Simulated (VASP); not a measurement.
OSZICAR of a VASP run on TlBr (space group Pm-3m):

**OSZICAR**
```
       N       E                     dE             d eps       ncg     rms          rms(c)
DAV:   1     0.803655112585E+02    0.80366E+02   -0.87560E+03   608   0.994E+02
DAV:   2    -0.269145681522E+01   -0.83057E+02   -0.80747E+02   698   0.216E+02
DAV:   3    -0.579846529501E+01   -0.31070E+01   -0.31015E+01   644   0.374E+01
DAV:   4    -0.581486264296E+01   -0.16397E-01   -0.16394E-01   662   0.333E+00
DAV:   5    -0.581500821691E+01   -0.14557E-03   -0.14557E-03   656   0.314E-01    0.273E+00
DAV:   6    -0.556383723718E+01    0.25117E+00   -0.43733E-01   628   0.364E+00    0.161E+00
DAV:   7    -0.553761640677E+01    0.26221E-01   -0.14277E-01   578   0.183E+00    0.865E-01
DAV:   8    -0.553837797042E+01   -0.76156E-03   -0.17278E-02   596   0.964E-01    0.136E-01
DAV:   9    -0.553818964075E+01    0.18833E-03   -0.13787E-03   640   0.220E-01    0.748E-02
DAV:  10    -0.553832771718E+01   -0.13808E-03   -0.32601E-04   584   0.104E-01    0.203E-02
DAV:  11    -0.553832478260E+01    0.29346E-05   -0.41559E-05   602   0.473E-02    0.566E-03
DAV:  12    -0.553832539744E+01   -0.61484E-06   -0.35830E-06   602   0.118E-02
   1 F= -.55383254E+01 E0= -.55383254E+01  d E =-.553833E+01
       N       E                     dE             d eps       ncg     rms          rms(c)
DAV:   1    -0.563726419959E+01   -0.98939E-01   -0.18342E+00   560   0.113E+01    0.179E+00
DAV:   2    -0.555594422086E+01    0.81320E-01   -0.15798E-01   560   0.306E+00    0.574E-01
DAV:   3    -0.554339765786E+01    0.12547E-01   -0.45308E-02   560   0.169E+00    0.434E-01
DAV:   4    -0.554307759089E+01    0.32007E-03   -0.96941E-04   566   0.223E-01    0.483E-02
DAV:   5    -0.554304506616E+01    0.32525E-04   -0.29660E-04   590   0.132E-01    0.179E-02
DAV:   6    -0.554304114314E+01    0.39230E-05   -0.16683E-05   572   0.337E-02    0.693E-03
DAV:   7    -0.554304111002E+01    0.33121E-07   -0.80502E-07   334   0.732E-03
   2 F= -.55430411E+01 E0= -.55430411E+01  d E =-.471571E-02
       N       E                     dE             d eps       ncg     rms          rms(c)
DAV:   1    -0.556042172942E+01   -0.17381E-01   -0.32587E-01   560   0.475E+00    0.747E-01
DAV:   2    -0.554589805891E+01    0.14524E-01   -0.28738E-02   560   0.130E+00    0.240E-01
DAV:   3    -0.554369752135E+01    0.22005E-02   -0.80519E-03   560   0.710E-01    0.177E-01
DAV:   4    -0.554363406625E+01    0.63455E-04   -0.18153E-04   566   0.946E-02    0.170E-02
DAV:   5    -0.554362844967E+01    0.56166E-05   -0.50783E-05   590   0.538E-02    0.821E-03
DAV:   6    -0.554362804359E+01    0.40608E-06   -0.27192E-06   508   0.135E-02
   3 F= -.55436280E+01 E0= -.55436280E+01  d E =-.530265E-02
```

Question: Which electronic solver shows in the log?

Answer: It is blocked Davidson (ALGO = Normal, or the opening steps of other solvers). The INCAR had ALGO = Normal.

Question: Can the final energy be trusted as converged?

Answer: Self-consistency was reached. It stopped with EDIFF = 1E-6, NELM = 100, NSW = 60 and EDIFFG = -0.01 after 3 ionic steps (PBE GGA, plane waves, VASP's PBE PAW potentials (set 64)). Energy and stress use the plane-wave basis of the starting cell.

The structure comes from a computed database's TlBr entry (Pm-3m); how it stands against other phases isn't given here. This run relaxes it. Symmetry was kept, so distortions that lower it aren't found.
